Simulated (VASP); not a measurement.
# AlC62 (a cell with a defect) in VASP: notebook

The runs below take AlC62 (a cell with a defect) through single point, with HSE06.

Everything below comes from runs of VASP 6.6.1. Logs are shortened: lines on timing, memory, paths and dates and some standing lists are left out, and cuts for length are marked.

### 1 The cell of the first run

The cell holds a defect, 63 atoms: a = 7.108 Å, b = 7.108 Å, c = 7.108 Å, α = 90.00°, β = 90.00°, γ = 90.00°.

### 2 Single point, HSE06, collinear spin

POSCAR reads:

```
AlC62
1.0
    7.1076060000      0.0000000000      0.0000000000
    0.0000000000      7.1076060000      0.0000000000
    0.0000000000      0.0000000000      7.1076060000
C Al
62 1
Direct
    0.0004908428     -0.0000858846     -0.0012735238
   -0.0016584835      0.2487641289      0.2467503368
    0.2493409362     -0.0022352351      0.2467503942
    0.2516316460      0.2510548644     -0.0030662106
    0.1256484157      0.1250715908      0.1221096753
    0.1221456643      0.3731073236      0.3706715833
    0.3736841294      0.1215689215      0.3706716246
    0.3751651292      0.3745883158      0.1236524547
   -0.0004420639     -0.0010186855      0.4991971886
    0.0022835296      0.2510548644      0.7475856730
    0.2516317180      0.0017068170      0.7475856010
    0.2434240399      0.2428472290      0.4857079026
    0.1272883228      0.1267116101      0.6211756690
    0.1272881989      0.3774648236      0.8719291201
    0.3780416500      0.1267116101      0.8719289962
   -0.0004420574      0.4994433763     -0.0003406235
   -0.0022838757      0.7485985592      0.2500419629
    0.2462778908      0.5005626837      0.2465392759
    0.2493409702      0.7518901346      0.0008758199
    0.1223568735      0.6249059026      0.1227350426
    0.1223567979      0.8759055336      0.3737345985
    0.3613140882      0.6308228518      0.3678177475
    0.3748034588      0.8746890130      0.1239516914
   -0.0007415268      0.4990816751      0.4995588123
   -0.0016585009      0.7518901346      0.7498763488
    0.2434238784      0.5129325186      0.7557934406
    0.2462778508      0.7521013006      0.4980778142
    0.1221455444      0.6279689567      0.6255331507
    0.1256483810      0.8765308883      0.8735689380
    0.3736841683      0.6279689567      0.8770717746
    0.3751651501      0.8749881424      0.6240521689
    0.5000201304     -0.0010186855     -0.0003406171
    0.5011395108      0.2457011274      0.2465393817
    0.7491753203     -0.0028605671      0.2500419987
    0.7524669822      0.2487641289      0.0008758025
    0.6254827798      0.1217800969      0.1227351191
    0.6313995021      0.3607373835      0.3678178169
    0.8764821999      0.1217800969      0.3737345392
    0.8752657060      0.3742267329      0.1239516130
    0.4996585232     -0.0013182369      0.4995587958
    0.5135094164      0.2428472290      0.7557932791
    0.7524669249     -0.0022352351      0.7498763828
    0.7526779373      0.2457011274      0.4980778082
    0.6285456944      0.1215689215      0.6255331896
    0.6285457357      0.3731073236      0.8770716547
    0.8771076437      0.1250715908      0.8735689033
    0.8755648643      0.3745883158      0.6240521898
    0.4996585067      0.4990816751     -0.0000411542
    0.4967820667      0.7469585352      0.2516820848
    0.7475350530      0.4962052497      0.2516822660
    0.7491753561      0.7485985592      0.0015011947
    0.6231919062      0.6226151341      0.1266773111
    0.6231919665      0.8719633658      0.3760253525
    0.8725400079      0.6226151341      0.3760254128
    0.8743329034      0.8737561927      0.1248844156
    0.5011395048      0.7521013006      0.7529394682
    0.7526780431      0.5005626837      0.7529394282
    0.7475352342      0.7469585352      0.5024352523
    0.6313995715      0.6308228518      0.6379032308
    0.6254827205      0.8759055336      0.8768605211
    0.8764822764      0.6249059026      0.8768604456
    0.8752656276      0.8746890130      0.6244138602
    0.4374125023      0.4368359628      0.5618048167
```

INCAR.step1 reads:

```
PREC     = Accurate       # precision mode
ENCUT    = 520            # plane-wave cutoff, eV
EDIFF    = 1E-5           # SCF threshold, eV
ISMEAR   = -1             # smearing method
SIGMA    = 0.01           # smearing width, eV
LREAL    = Auto         
LASPH    = True           # aspherical terms in the spheres
NELM     = 150            # most SCF steps
ALGO     = Normal         # electronic algorithm
ISIF     = 2              # what is computed and relaxed
LWAVE    = True           # write WAVECAR
ISPIN    = 2              # spin polarisation
MAGMOM   = 0 0.01 0.01 0 0 0.01 0.01 0 0.02 0 0 0.12 0 0 0 0.02 0 0.01 0.01 0.01 0.01 0.12 0.02 0 0.01 0.12 0.01 0.01 0 0.01 0 0.02 0.01 0 0.01 0.01 0.12 0.01 0.02 0 0.12 0.01 0.01 0.01 0.01 0 0 0 0 0 0 0 0 0 0 0.01 0.01 0 0.12 0.01 0.01 0.02 0.05 # initial moments
LORBIT   = 11             # projections on sites
NUPDOWN  = 2.0            # fixed moment
NBANDS   = 166            # bands
GGA      = PE             # functional
NELECT   = 252.0        
LUSENCCL = False
```

INCAR.step2 reads:

```
PREC     = Accurate       # precision mode
ENCUT    = 520            # plane-wave cutoff, eV
EDIFF    = 1E-6           # SCF threshold, eV
ISMEAR   = -1             # smearing method
SIGMA    = 0.01           # smearing width, eV
LREAL    = Auto         
LASPH    = True           # aspherical terms in the spheres
NELM     = 150            # most SCF steps
ALGO     = Normal         # electronic algorithm
ISIF     = 2              # what is computed and relaxed
LWAVE    = False          # write WAVECAR
LCHARG   = True           # write CHGCAR
ISPIN    = 2              # spin polarisation
MAGMOM   = 0 0.01 0.01 0 0 0.01 0.01 0 0.02 0 0 0.12 0 0 0 0.02 0 0.01 0.01 0.01 0.01 0.12 0.02 0 0.01 0.12 0.01 0.01 0 0.01 0 0.02 0.01 0 0.01 0.01 0.12 0.01 0.02 0 0.12 0.01 0.01 0.01 0.01 0 0 0 0 0 0 0 0 0 0 0.01 0.01 0 0.12 0.01 0.01 0.02 0.05 # initial moments
LORBIT   = 11             # projections on sites
NUPDOWN  = 2.0            # fixed moment
GGA      = PE             # functional
LHFCALC  = True           # exact exchange
HFSCREEN = 0.2079         # screening, 1/A
PRECFOCK = Fast         
LELF     = True           # ELF
LVHAR    = True         
NBANDS   = 166            # bands
ISTART   = 1            
NELECT   = 252.0        
LUSENCCL = False
```

KPOINTS reads:

```
Automatic mesh
0
Gamma
  1 1 1
```

Potentials or basis: VASP PAW PBE potentials, release 64 (C, Al).

Command:

```console
> cat potpaw_PBE.64/C/POTCAR potpaw_PBE.64/Al/POTCAR > POTCAR
> cp INCAR.step1 INCAR
> mpirun -np 1 vasp_gam > vasp.out
> cp INCAR.step2 INCAR
> mpirun -np 1 vasp_gam > vasp.out
```

OUTCAR:

```text
PREC = Accurate
   ENCUT = 520
   EDIFF = 1E-6
   ISMEAR = -1
   LREAL = Auto
   LASPH = True
   NELM = 150
   ISIF = 2
   ISPIN = 2
   LORBIT = 11
   NUPDOWN = 2.0
   GGA = PE
   LHFCALC = True
   HFSCREEN = 0.2079
   PRECFOCK = Fast
   ISTART = 1
   NELECT = 252.0

 ion  position               nearest neighbor table
   1  0.000  1.000  0.999-  46 1.53   5 1.53  29 1.53  55 1.55
   2  0.998  0.249  0.247-  39 1.52   6 1.53   5 1.54  38 1.54
   3  0.249  0.998  0.247-  23 1.52   7 1.53   5 1.54  21 1.54
   4  0.252  0.251  0.997-   8 1.53  15 1.54  14 1.54   5 1.55
   5  0.126  0.125  0.122-   1 1.53   3 1.54   2 1.54   4 1.55
   6  0.122  0.373  0.371-  12 1.51   2 1.53  18 1.54  24 1.55  63 2.66
   7  0.374  0.122  0.371-  12 1.51   3 1.53  33 1.54  40 1.55  63 2.66
   8  0.375  0.375  0.124-  48 1.53   4 1.53  18 1.55  33 1.55
   9  1.000  0.999  0.499-  38 1.52  21 1.52  62 1.53  13 1.55
  10  0.002  0.251  0.748-  47 1.53  13 1.54  14 1.54  46 1.55
  11  0.252  0.002  0.748-  31 1.53  13 1.54  15 1.54  29 1.55
  12  0.243  0.243  0.486-   7 1.51   6 1.51  13 1.51  63 2.02
  13  0.127  0.127  0.621-  12 1.51  10 1.54  11 1.54   9 1.55
  14  0.127  0.377  0.872-  26 1.51  10 1.54   4 1.54  16 1.55
  15  0.378  0.127  0.872-  41 1.51   4 1.54  11 1.54  32 1.55
  16  1.000  0.499  1.000-  20 1.52  61 1.52  39 1.53  14 1.55
  17  0.998  0.749  0.250-  55 1.53  21 1.54  20 1.54  54 1.55
[... 30 lines left out ...]
  48  0.500  0.499  1.000-   8 1.53  52 1.53  30 1.55  45 1.55
  49  0.497  0.747  0.252-  22 1.51  53 1.54  52 1.54  23 1.55
  50  0.748  0.496  0.252-  37 1.51  54 1.54  52 1.54  39 1.55
  51  0.749  0.749  0.002-  55 1.53  60 1.54  61 1.54  52 1.55
  52  0.623  0.623  0.127-  48 1.53  50 1.54  49 1.54  51 1.55
  53  0.623  0.872  0.376-  40 1.53  49 1.54  58 1.54  34 1.55
  54  0.873  0.623  0.376-  24 1.53  50 1.54  58 1.54  17 1.55
  55  0.874  0.874  0.125-  17 1.53  51 1.53  34 1.53   1 1.55
  56  0.501  0.752  0.753-  59 1.51  60 1.53  30 1.54  31 1.55  63 2.66
  57  0.753  0.501  0.753-  59 1.51  61 1.53  45 1.54  47 1.55  63 2.66
  58  0.748  0.747  0.502-  59 1.51  53 1.54  54 1.54  62 1.55
  59  0.631  0.631  0.638-  56 1.51  57 1.51  58 1.51  63 2.02
  60  0.625  0.876  0.877-  32 1.52  56 1.53  51 1.54  42 1.54
  61  0.876  0.625  0.877-  16 1.52  57 1.53  51 1.54  25 1.54
  62  0.875  0.875  0.624-  42 1.52  25 1.52   9 1.53  58 1.55
  63  0.437  0.437  0.562-  22 2.02  59 2.02  37 2.02  26 2.02  41 2.02  12 2.02  27 2.66  56 2.66
                            18 2.66  57 2.66  33 2.66  43 2.66  30 2.66  28 2.66   6 2.66  45 2.66

  LATTYP: Found a simple cubic cell.
 ALAT       =     7.1076060000

  Lattice vectors:

 A1 = (   7.1076060000,   0.0000000000,   0.0000000000)
 A2 = (   0.0000000000,   7.1076060000,   0.0000000000)
 A3 = (   0.0000000000,   0.0000000000,   7.1076060000)

Analysis of symmetry for initial positions (statically):
=====================================================================
 Subroutine PRICEL returns:
 Original cell was already a primitive cell.

 Routine SETGRP: Setting up the symmetry group for a
 simple cubic supercell.

 Subroutine GETGRP returns: Found 12 space group operations
 (whereof  1 operations were pure point group operations)
 out of a pool of 48 trial point group operations.

The static configuration has the point symmetry C_1 .
 The point group associated with its full space group is D_3d.

Analysis of symmetry for dynamics (positions and initial velocities):
=====================================================================
 Subroutine PRICEL returns:
[... 255 lines left out ...]
   AEXX    =    0.2500 exact exchange contribution
   HFSCREEN=    0.2079 screening length (either q_TF or 0.3 A-1)
   HFSCREENC=   0.2079 screening length for correlation (either q_TF or 0.3 A-1)
   ENCUTFOCK=  -1.0 apply spherical cutoff to Coloumb kernel
   IVDW    =     0    specifies the selected vdW correction
   LEPSILON=     F    determine dielectric tensor
   LRPA    =     F    only Hartree local field effects (RPA)
 spin polarized calculation
  energy-cutoff  :      520.00
  volume of cell :      359.06
 maximum number of plane-waves:      4886
 NGX is ok and might be reduce to    54
  NGX = 28; NGY = 28; NGZ = 28

 number of electron     252.0000001 magnetization       2.0000000

 Free energy of the ion-electron system (eV)
  ---------------------------------------------------
  ext. energy  EPLUGINS =         0.00000000
  ---------------------------------------------------
  free energy    TOTEN  =      -635.77157171 eV

  energy without entropy =     -635.77157171  energy(sigma->0) =     -635.77157171

 E-fermi :   9.8595     XC(G=0): -10.8302

 val. band max:       10.4334921174   @ k =   0.0000   0.0000   0.0000
 cond. band min:      11.8666166098   @ k =   0.0000   0.0000   0.0000
 fundamental gap:      1.4331244923
 Fermi energy:        10.7571936078

 spin component 1

 k-point     1 :       0.0000    0.0000    0.0000
  band No.  band energies     occupation
      1     -14.4396      1.00000
      2     -12.0782      1.00000
      3     -12.0782      1.00000
      4     -12.0694      1.00000
      5     -12.0694      1.00000
      6     -11.7811      1.00000
[... 130 lines left out ...]
    137      15.5383      0.00000
    138      15.5383      0.00000
 Fermi energy:         9.8595465598

 spin component 2

 k-point     1 :       0.0000    0.0000    0.0000
  band No.  band energies     occupation
      1     -14.4002      1.00000
      2     -12.0361      1.00000
      3     -12.0361      1.00000
      4     -12.0224      1.00000
      5     -12.0224      1.00000
      6     -11.7505      1.00000
[... 130 lines left out ...]
    137      15.5749      0.00000
    138      15.5749      0.00000
 [bands above 138 left out]

------------------------ aborting loop because EDIFF is reached ----------------------------------------

  FORCE on cell =-STRESS in cart. coord.  units (eV):
  Direction    XX          YY          ZZ          XY          YZ          ZX
  --------------------------------------------------------------------------------------
  -------------------------------------------------------------------------------------
  Total       25.1588889     25.1588889     25.1588889    -12.3297206     12.3297206     12.3297206
  in kB      112.2618008    112.2618008    112.2618008    -55.0166044     55.0166044     55.0166044
  external PRESSURE =     112.2618008 kB  Pullay stress =       0.0000000 kB

 VOLUME and BASIS-vectors are now :
 -----------------------------------------------------------------------------
  energy-cutoff  :      520.00
  volume of cell :      359.06
      direct lattice vectors                 reciprocal lattice vectors
     7.107606000  0.000000000  0.000000000     0.140694349  0.000000000  0.000000000
     0.000000000  7.107606000  0.000000000     0.000000000  0.140694349  0.000000000
     0.000000000  0.000000000  7.107606000     0.000000000  0.000000000  0.140694349

 POSITION                                       TOTAL-FORCE (eV/Angst)
 -----------------------------------------------------------------------------------
      0.00349      7.10700      7.09855        -0.037196     -0.037196      0.037196
      7.09582      1.76812      1.75380        -0.067407     -0.044122      0.064818
      1.77222      7.09172      1.75380        -0.044122     -0.067407      0.064818
      1.78850      1.78440      7.08581         0.000246      0.000246      0.061622
      0.89306      0.88896      0.86791         0.049647      0.049647     -0.004826
      0.86816      2.65190      2.63459         0.083911      0.006372     -0.065811
[... 55 lines left out ...]
      6.22104      6.21694      4.43809         0.127617      0.127617      0.034771
      3.10896      3.10486      3.99309        -0.000000      0.000000      0.000000
 -----------------------------------------------------------------------------------
    total drift:                                0.001730      0.001740     -0.001556

  FREE ENERGIE OF THE ION-ELECTRON SYSTEM (eV)
  ---------------------------------------------------
  free  energy   TOTEN  =      -635.7715717146 eV

  energy  without entropy=     -635.7715717146  energy(sigma->0) =     -635.77157171

 total charge

# of ion       s       p       d       tot
------------------------------------------
    1        0.833   1.769   0.000   2.603
    2        0.836   1.776   0.000   2.613
    3        0.836   1.776   0.000   2.613
    4        0.831   1.763   0.000   2.594
    5        0.832   1.766   0.000   2.597
    6        0.834   1.773   0.000   2.606
[... 55 lines left out ...]
   62        0.839   1.776   0.000   2.615
   63        0.461   0.569   0.000   1.030
--------------------------------------------------
tot         52.193 110.414   0.000 162.606

 magnetization (x)

# of ion       s       p       d       tot
------------------------------------------
    1        0.000   0.005   0.000   0.005
    2        0.001   0.016   0.000   0.017
    3        0.001   0.016   0.000   0.017
    4        0.000   0.005   0.000   0.005
    5       -0.000   0.002   0.000   0.002
    6       -0.000   0.007   0.000   0.007
[... 55 lines left out ...]
   62        0.002   0.019   0.000   0.020
   63       -0.015  -0.023   0.000  -0.038
--------------------------------------------------
tot          0.086   1.294   0.000   1.379
```

Wall time 9.1 min (1 × NVIDIA H100 80GB with 1 thread of AMD EPYC 7R13 (Zen 3), shared host); peak memory 1.4 GiB.

What came out:

```
Free energy                                           : -635.7716 eV
Largest force                                         : 0.248 eV/Å
Net moment                                            : 2.00 μB per cell
Site moments                                          : C +0.01, +0.02, +0.00, +0.16, -0.00 (each value once); Al -0.04 μB
Valence electrons inside the program's atomic spheres : C 2.60, 2.61, 2.59, 2.62, 2.63 (each value once); Al 1.03
```

Forces in eV/Å, atoms in the order of the input:
```
C   -0.037 -0.037  0.037
C   -0.067 -0.044  0.065
C   -0.044 -0.067  0.065
C    0.000  0.000  0.062
C    0.050  0.050 -0.005
C    0.084  0.006 -0.066
C    0.006  0.084 -0.066
C   -0.023 -0.023 -0.045
C   -0.128 -0.128 -0.035
C   -0.062  0.000  0.000
C    0.000 -0.062  0.000
C    0.103  0.103 -0.149
C    0.173  0.173  0.038
C    0.173 -0.038 -0.173
C   -0.038  0.173 -0.173
C   -0.128  0.035  0.128
C   -0.005 -0.050  0.050
C   -0.066 -0.006  0.084
C   -0.044 -0.065  0.067
C    0.065  0.044 -0.067
C    0.065  0.067 -0.044
C   -0.149 -0.103  0.103
C   -0.035  0.128 -0.128
C   -0.045  0.023 -0.023
C   -0.067 -0.065  0.044
C    0.103  0.149 -0.103
C   -0.066 -0.084  0.006
C    0.084  0.066 -0.006
C    0.050  0.005 -0.050
C    0.006  0.066 -0.084
C   -0.023  0.045  0.023
C    0.035 -0.128  0.128
C   -0.006 -0.066  0.084
C   -0.050 -0.005  0.050
C   -0.065 -0.044  0.067
C    0.044  0.065 -0.067
C   -0.103 -0.149  0.103
C    0.067  0.065 -0.044
C    0.128 -0.035 -0.128
C    0.023 -0.045 -0.023
C    0.149  0.103 -0.103
C   -0.065 -0.067  0.044
C   -0.084 -0.066  0.006
C    0.066  0.084 -0.006
C    0.066  0.006 -0.084
C    0.005  0.050 -0.050
C    0.045 -0.023  0.023
C    0.023  0.023  0.045
C    0.038 -0.173  0.173
C   -0.173  0.038  0.173
C   -0.050 -0.050  0.005
C    0.000  0.000 -0.062
C    0.000  0.062  0.000
C    0.062  0.000  0.000
C    0.037  0.037 -0.037
C   -0.006 -0.084  0.066
C   -0.084 -0.006  0.066
C   -0.173 -0.173 -0.038
C   -0.103 -0.103  0.149
C    0.044  0.067 -0.065
C    0.067  0.044 -0.065
C    0.128  0.128  0.035
Al   0.000  0.000  0.000
```

Caveat: the k points lie up to 0.88 Å⁻¹ apart, too coarse for converged energies, forces and pressures; the cell carries a net charge on a neutralising background, which shifts energy and pressure; the cell is charged against a uniform background, so pressure and absolute levels hang on convention; the PAW data sets were made with another functional, which shifts forces and pressure a little; the total moment is fixed, so each spin has its own Fermi level and the state may be an excited one.

(Continued in part 2 of 2.)
